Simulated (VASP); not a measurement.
OSZICAR of a VASP run on Be (atoms displaced from the space group 194 structure):

OSZICAR:
```
       N       E                     dE             d eps       ncg     rms          rms(c)
DAV:   1    -0.399640585446E+01   -0.39964E+01   -0.26477E+03 10296   0.545E+02
DAV:   2    -0.148115217684E+02   -0.10815E+02   -0.10373E+02 16352   0.713E+01
DAV:   3    -0.149079753303E+02   -0.96454E-01   -0.96117E-01 14592   0.743E+00
DAV:   4    -0.149084565719E+02   -0.48124E-03   -0.48112E-03 16872   0.308E-01
DAV:   5    -0.149084566954E+02   -0.12348E-06   -0.12449E-06 14664   0.360E-03    0.154E+00
DAV:   6    -0.148304657156E+02    0.77991E-01   -0.56600E-02 16728   0.158E+00    0.926E-01
DAV:   7    -0.148028879744E+02    0.27578E-01   -0.13540E-02 13184   0.101E+00    0.293E-01
DAV:   8    -0.148007885818E+02    0.20994E-02   -0.80562E-04 16952   0.318E-01    0.418E-02
DAV:   9    -0.148007385460E+02    0.50036E-04   -0.20167E-04 13256   0.709E-02    0.882E-03
DAV:  10    -0.148007382000E+02    0.34598E-06   -0.51740E-06 15944   0.199E-02
   1 F= -.14800738E+02 E0= -.14799768E+02  d E =-.194096E-02
```

Q: Which electronic solver shows in the log?

A: It is blocked Davidson (ALGO = Normal, or the opening steps of other solvers). The INCAR had ALGO = Normal.

Q: Can the final energy be trusted as converged?

A: Self-consistency was reached. It stopped with EDIFF = 1E-6, NELM = 100 (PBE GGA, plane waves, VASP's PBE PAW potentials (set 64)).

The structure was generated: Be was put into an ordered model structure, which need not be its known phase. The cell was not relaxed at this level, atoms are displaced from their ideal sites.
